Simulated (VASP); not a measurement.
# MoSe2 (relaxed from the 3R-MoS2 structure, space group R3m): computed properties

All values below come from r2SCAN meta-GGA, VASP's PBE PAW potentials (set 64) (plane waves; VASP).

```json
{
  "space_group": "R3m (160)",
  "cell": "a = 3.3222 Å, b = 3.3222 Å, c = 20.1169 Å, α = 90.00°, β = 90.00°, γ = 120.00°",
  "volume_per_atom": "21.37 Å³/atom",
  "band gap (over mesh and band path)": "1.14 eV",
  "smallest direct gap (over mesh and band path)": "1.52 eV",
  "band_edge_character": "indirect, T to Γ-S0 at 0.57",
  "density": "6.58 g/cm³"
}
```

Space group R3m, hexagonal axes (No. 160); a = b = 3.3222 Å, c = 20.1169 Å, α = β = 90.00°, γ = 120.00°

```json
[
 {"atom": "Mo", "site": "3a", "symmetry": "3m", "x": "0.0000", "y": "0.0000", "z": "0.0000"},
 {"atom": "Se", "site": "3a", "symmetry": "3m", "x": "0.0000", "y": "0.0000", "z": "0.7489"},
 {"atom": "Se", "site": "3a", "symmetry": "3m", "x": "0.0000", "y": "0.0000", "z": "0.5844"}
]
```
(The calculation used a cell of 3 atoms; values per cell refer to that cell.)

The structure was generated: MoSe2 was put into the 3R-MoS2 type (R3m), which need not be its known phase. It was relaxed first. Symmetry was kept, so distortions that lower it aren't found.
